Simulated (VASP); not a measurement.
Here is a VASP 6.6.1 calculation.

The input POSCAR:

```
NaBiF3
1.0
    3.9863261400      0.0075332400     -0.0664960000
    0.0075332400      3.9548890800      0.0224385600
   -0.0664960000      0.0224385600      3.9140864600
Na Bi F
1 1 3
Direct
    0.4971540000      0.4847160000      0.4947010000
    0.9855090000      0.0563330000      0.0424020000
    0.5432410000      0.9786010000      0.0153040000
    0.9776660000      0.5218750000      0.9715910000
    0.0167040000      0.0112410000      0.5389240000
```

INCAR.step1

```
ALGO = Normal
EDIFF = 1E-4
ENCUT = 520
GGA = PE
ISMEAR = 1
LASPH = T
LCHARG = F
LREAL = F
LWAVE = T
NBANDS = 30
NELM = 100
PREC = Accurate
SIGMA = 0.0111
```

Contents of INCAR.step2:

```
ALGO = Normal
EDIFF = 1E-6
ENCUT = 520
ISIF = 2
ISMEAR = 1
ISTART = 1
LASPH = T
LCHARG = F
LMIXTAU = T
LREAL = F
LWAVE = F
METAGGA = R2SCAN
NBANDS = 30
NELM = 100
PREC = Accurate
SIGMA = 0.0111
```

File KPOINTS:

```
Automatic mesh
0
Gamma
  5 5 5
  0.5 0 0
```

Potentials or basis: VASP PAW PBE potentials, release 64 (Na_pv, Bi_d, F).

Command:

```console
$ cat potpaw_PBE.64/Na_pv/POTCAR potpaw_PBE.64/Bi_d/POTCAR potpaw_PBE.64/F/POTCAR > POTCAR
$ cp INCAR.step1 INCAR
$ mpirun -np 1 vasp_std > vasp.out
$ cp INCAR.step2 INCAR
$ mpirun -np 1 vasp_std > vasp.out
```

(1) Predict the largest force.

(2) Estimate the pressure.

(3) Estimate the band gap on the k mesh.

Results:

(1) 9.299 eV/Å.

(2) 90.1 GPa.

(3) none (metal or under the smearing width).

Caveat: the pressure on the cell as given is tens of GPa; the PAW data sets were made with another functional, which shifts forces and pressure a little; spin-orbit coupling is left out, which moves the levels of the heavy elements; an odd number of electrons without spin polarisation forces a metal; a magnetic or distorted state may lie lower.

Cost: the r2SCAN single point behind this (5 atoms in its input) took 4.6 min of wall time on one MPI rank of Intel Xeon Platinum 8488C (Sapphire Rapids). The host was shared with other jobs, which can slow a run.
